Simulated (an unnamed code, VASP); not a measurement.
MgSi6Pd in VASP and in the unnamed code

The input INCAR:

```
SYSTEM = MgSi6Pd
ALGO = Fast ; EDIFF = 1E-7
ENCUT = 520 ; GGA = PE
ISIF = 2 ; ISMEAR = -1
LASPH = .TRUE. ; LCHARG = .TRUE.
LELF = .TRUE. ; LREAL = .FALSE.
LVHAR = .TRUE. ; LWAVE = .FALSE.
NBANDS = 28 ; NELM = 100
PREC = Accurate ; SIGMA = 0.0365
```

File KPOINTS:

```
k-points
0
G
  4 4 4
  0 0 0
```

File POSCAR:

```
MgSi6Pd
1.0
    2.6995430000      4.6757390000      0.0000000000
   -2.6995430000      4.6757390000      0.0000000000
    0.0000000000     -3.1171590000      4.8714610000
Si Mg Pd
6 1 1
Direct
    0.2440000000      0.6240000000      0.7750000000
    0.9070000000      0.2440000000      0.7750000000
    0.6240000000      0.9070000000      0.7750000000
    0.7560000000      0.3760000000      0.2250000000
    0.0930000000      0.7560000000      0.2250000000
    0.3760000000      0.0930000000      0.2250000000
    0.5000000000      0.5000000000      0.5000000000
    0.0000000000      0.0000000000      0.0000000000
```

Input for the unnamed code:

```yaml
crystal:
  lattice:
    - [2.699543, 4.675739, 0.0]
    - [-2.699543, 4.675739, 0.0]
    - [0.0, -3.117159, 4.871461]
  atoms:
    - { symbol: Si, position: [0.244, 0.624, 0.775] }
    - { symbol: Si, position: [0.907, 0.244, 0.775] }
    - { symbol: Si, position: [0.624, 0.907, 0.775] }
    - { symbol: Si, position: [0.756, 0.376, 0.225] }
    - { symbol: Si, position: [0.093, 0.756, 0.225] }
    - { symbol: Si, position: [0.376, 0.093, 0.225] }
    - { symbol: Mg, position: [0.5, 0.5, 0.5] }
    - { symbol: Pd, position: [0.0, 0.0, 0.0] }
  symmetry: { tolerance: 0.0003 }
kpoints:
  mp_grid: { grid: [4, 4, 4], shift: [0, 0, 0] }
magnetization:
  spin_polarized: false
scf:
  occupations: { method: fermi_dirac, width: 0.0365 }
hamiltonian:
  pseudopotentials: { kind: paw }
  xc: pbe
basis:
  ecutwfc: 420
output:
  forces: true
  stress: true
  eigenvalues: true
```

The cell was built by a generator and needn't be a form met in nature.

Alike in both runs: task single point; functional PBE; k mesh 4 × 4 × 4; occupations fermi-dirac, width 0.0365 eV; no spin polarisation.

|  | VASP | unnamed code |
| --- | --- | --- |
| version | VASP 6.6.1 | unnamed code |
| potentials or method | VASP PAW PBE potentials, release 64 (Si, Mg, Pd) | PAW plane waves |
| plane-wave cutoff (eV) | 520 | 420 |
| valence electrons in the cell | 36 | 52 |

```tsv
	VASP	unnamed code	unnamed code less VASP
gap on the k mesh at the Fermi level (eV)	none	none	-
rms of the force components (eV/Å)	3.834	3.819	-0.0156
```

Atom by atom the forces differ by 0.020 eV/Å (rms over components). A gap of «none» marks a metal or a gap that the smearing closes. The two sets of potentials don't hold the same shells in valence. The unnamed code warned: «structure_snapped_to_symmetry».

Caveats: forces of over 1 eV/Å show positions far from the minimum, so gaps and moduli don't describe the material at rest.

How long it took:

|  | VASP | unnamed code |
| --- | --- | --- |
| wall time | not given | 2.1 s |
| run on | 1 core | 1 thread |
| processor | Intel Xeon Platinum 8488C (Sapphire Rapids) | Intel Xeon 6975P-C (Granite Rapids) |
| launch command | `mpirun -np 1 vasp_std > vasp.out` | `dft run input.yaml --threads 1 --pin off --max-ram 2560MiB --backend cpu --events-out ev --progress --plain --runs-dir out` |

Each time is that of a single run on a host shared with other jobs, which can slow it. A time includes anything else that the run computed. The unnamed code was a development build. These times show the scale of the cost.
